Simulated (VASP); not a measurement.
Method: r2SCAN meta-GGA, VASP's PBE PAW potentials (set 64) (plane waves; VASP).

VASP input:

**KPOINTS**
```
kpoints
0
G
  11 11 5
```

File POSCAR:
```
Te
1
    1.5551372100    -2.6934965906    -0.0000700624
    1.5551372100     2.6934965906     0.0000700624
    0.0000000000     0.0001502999     5.8242253862
Te
3
Direct
  0.9999999675   0.3328407825   0.6666667817
  0.6671592501   0.6671592501   0.0000000000
  0.3328407825   0.9999999675   0.3333332183
```

**INCAR**
```
! general
SYSTEM  = Te
PREC    = Accurate
ENCUT   = 500   ! plane-wave cut-off (eV)
LREAL   = .FALSE.
LASPH   = .TRUE.   ! aspherical one-centre terms

! electronic loop
EDIFF   = 1E-6
NELM    = 100
ALGO    = Normal
LMAXMIX = 4   ! l cut-off of mixed one-centre charges
LMIXTAU = .TRUE.

! smearing
ISMEAR  = 1   ! Methfessel-Paxton
SIGMA   = 0.1

! functional
METAGGA = R2SCAN

! ions
IBRION  = 2   ! conjugate gradients
NSW     = 40   ! most ionic steps
ISIF    = 3   ! ions, shape and volume
EDIFFG  = -0.02
PSTRESS = 450   ! kbar

! output
LWAVE   = .FALSE.
LCHARG  = .FALSE.
```

POTCAR, in this order: Te (PBE.64 set). Program: vasp_std.

The run wrote:

### OUTCAR
```
 ion  position               nearest neighbor table
   1  1.000  0.333  0.667-   2 2.64   3 2.64   2 2.65   3 2.65   3 2.65   2 2.65
   2  0.667  0.667  0.000-   3 2.64   1 2.64   3 2.65   1 2.65   1 2.65   3 2.65
   3  0.333  1.000  0.333-   2 2.64   1 2.64   2 2.65   1 2.65   1 2.65   2 2.65
  LATTYP: Found a base centered monoclinic cell.
 ALAT       =     5.3869931830
 B/A-ratio  =     0.5773674319
 C/A-ratio  =     1.0811644252
 COS(beta)  =    -0.0000518177
 Subroutine PRICEL returns:
 Original cell was already a primitive cell.
 Subroutine GETGRP returns: Found  2 space group operations
The static configuration has the point symmetry C_2 .
The dynamic configuration has the point symmetry C_2 .
 Subroutine INISYM returns: Found  2 space group operations
```

### stdout
```
...
|           W    W  A    A  R    R  N N  N  II  N N  N  G       !!!           |
|           W WW W  AAAAAA  RRRRR   N  N N  II  N  N N  G  GGG   !            |
|           WW  WW  A    A  R   R   N   NN  II  N   NN  G    G                |
|           W    W  A    A  R    R  N    N  II  N    N   GGGG   !!!           |
|                                                                             |
|     Inconsistent Bravais lattice types found for crystalline and            |
|     reciprocal lattice:                                                     |
|                                                                             |
|        Crystalline: base-centered monoclinic                                |
|        Reciprocal : simple monoclinic                                       |
|                    (instead of base-centered monoclinic)                    |
|                                                                             |
|     In most cases this is due to inaccuracies in the specification of       |
|     the crytalline lattice vectors.                                         |
|                                                                             |
|     Suggested SOLUTIONS:                                                    |
|      ) Refine the lattice parameters of your structure,                     |
|      ) and/or try changing SYMPREC.                                         |
|                                                                             |
 -----------------------------------------------------------------------------

 LDA part: xc-table for (None), standard interpolation

 -----------------------------------------------------------------------------
|                                                                             |
|     EEEEEEE  RRRRRR   RRRRRR   OOOOOOO  RRRRRR      ###     ###     ###     |
|     E        R     R  R     R  O     O  R     R     ###     ###     ###     |
|     E        R     R  R     R  O     O  R     R     ###     ###     ###     |
|     EEEEE    RRRRRR   RRRRRR   O     O  RRRRRR       #       #       #      |
|     E        R   R    R   R    O     O  R   R                               |
|     E        R    R   R    R   O     O  R    R      ###     ###     ###     |
|     EEEEEEE  R     R  R     R  OOOOOOO  R     R     ###     ###     ###     |
|                                                                             |
|     IBZKPT: not all point group operations associated with the symmetry     |
|     operators of the crystalline lattice are members of the point group     |
|     of the reciprocal lattice.                                              |
|                                                                             |
|       ---->  I REFUSE TO CONTINUE WITH THIS SICK JOB ... BYE!!! <----       |
|                                                                             |
 -----------------------------------------------------------------------------
```

VASP stops with an error: IBZKPT: not all point group operations associated with the symmetry operators of the crystalline lattice are members of the point group of the reciprocal lattice. ----> I REFUSE TO CONTINUE WITH THIS SICK JOB ... BYE!!! <----

The compound is Te in the trig structure. It was relaxed first under an external pressure of 45 GPa.
